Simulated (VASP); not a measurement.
Method: LDA (Ceperley-Alder, Perdew-Zunger), VASP's LDA PAW potentials (set 64) (plane waves; VASP).

Input for VASP

INCAR:
```
! general
SYSTEM              = Ge
PREC                = Accurate
ENCUT               = 500   ! plane-wave cut-off (eV)
LREAL               = .FALSE.
LASPH               = .TRUE.

! electronic loop
EDIFF               = 1E-6   ! SCF stop (eV)
NELM                = 100
ALGO                = Normal
LMAXMIX             = 4   ! l cut-off of mixed one-centre charges

! smearing
ISMEAR              = 1   ! Methfessel-Paxton
SIGMA               = 0.1   ! width (eV)

! ions
IBRION              = 2
NSW                 = 30   ! most ionic steps
ISIF                = 3   ! ions, shape and volume
EDIFFG              = -0.01

! output
LWAVE               = .FALSE.
LCHARG              = .FALSE.

! other
LATTICE_CONSTRAINTS = .FALSE. .FALSE. .TRUE.
```

File POSCAR:
```
Ge
1
    3.8588952560     0.0000000000     0.0000000000
    0.0000000000     3.8588952560     0.0000000000
    0.0000000000     0.0000000000     5.7494577330
Ge
4
Direct
  0.0000000000   1.0000000000   0.0000000000
  0.5000000000   1.0000000000   0.2500000000
  0.5000000000   0.5000000000   0.5000000000
  1.0000000000   0.5000000000   0.7500000000
```

File KPOINTS:
```
Automatic mesh
0
Gamma
8 8 6
0 0 0
```

POTCAR, in this order: Ge_d (LDA.64 set). Program: vasp_std.

The resulting files:

### OSZICAR
```
       N       E                     dE             d eps       ncg     rms          rms(c)
DAV:   1     0.481450531431E+03    0.48145E+03   -0.28481E+04  4488   0.459E+03
DAV:   2     0.603658317507E+02   -0.42108E+03   -0.41531E+03  3960   0.824E+02
DAV:   3    -0.171968913536E+02   -0.77563E+02   -0.76786E+02  4492   0.213E+02
DAV:   4    -0.210226580876E+02   -0.38258E+01   -0.38202E+01  4507   0.570E+01
DAV:   5    -0.210996017502E+02   -0.76944E-01   -0.76925E-01  4591   0.888E+00    0.504E+00
DAV:   6    -0.208338814808E+02    0.26572E+00   -0.12713E-01  4530   0.234E+00    0.289E+00
DAV:   7    -0.206998147509E+02    0.13407E+00   -0.22263E-01  4194   0.261E+00    0.195E-01
DAV:   8    -0.207015395228E+02   -0.17248E-02   -0.14836E-02  4744   0.110E+00    0.886E-02
DAV:   9    -0.207016597984E+02   -0.12028E-03   -0.26006E-04  4824   0.107E-01    0.253E-02
DAV:  10    -0.207016512649E+02    0.85335E-05   -0.19015E-05  4805   0.610E-02    0.145E-02
DAV:  11    -0.207016508586E+02    0.40632E-06   -0.27560E-06  3323   0.185E-02
   1 F= -.20701651E+02 E0= -.20701590E+02  d E =-.207017E+02
```

### OUTCAR
```
------------------------ aborting loop because EDIFF is reached ----------------------------------------
  FORCE on cell =-STRESS in cart. coord.  units (eV):
  Direction    XX          YY          ZZ          XY          YZ          ZX
  --------------------------------------------------------------------------------------
  Total        2.4442453      2.4442453      0.0120195      0.0000000      0.0000000      0.0000000
  in kB       45.7406691     45.7406691      0.2249284      0.0000000      0.0000000      0.0000000
  external PRESSURE =      30.5687555 kB  Pullay stress =       0.0000000 kB
  volume of cell :       85.62
      direct lattice vectors                 reciprocal lattice vectors
     3.858895256  0.000000000  0.000000000     0.259141525  0.000000000  0.000000000
     0.000000000  3.858895256  0.000000000     0.000000000  0.259141525  0.000000000
     0.000000000  0.000000000  5.749457733     0.000000000  0.000000000  0.173929446
 POSITION                                       TOTAL-FORCE (eV/Angst)
 -----------------------------------------------------------------------------------
      0.00000      0.00000      0.00000        -0.000000     -0.000000      0.000000
      1.92945      0.00000      1.43736         0.000000     -0.000000     -0.000000
      1.92945      1.92945      2.87473        -0.000000      0.000000      0.000000
      0.00000      1.92945      4.31209         0.000000     -0.000000      0.000000
 -----------------------------------------------------------------------------------
    total drift:                                0.000000      0.000000      0.000000
  FREE ENERGIE OF THE ION-ELECTRON SYSTEM (eV)
  ---------------------------------------------------
  free  energy   TOTEN  =       -20.7016508586 eV

  energy  without entropy=      -20.7014696818  energy(sigma->0) =      -20.70159047

 reached required accuracy - stopping structural energy minimisation
```
(Selected blocks of OUTCAR.)

The compound is Ge in the diamond structure. This cell is a film held at an in-plane strain of -3 % and -3 %.
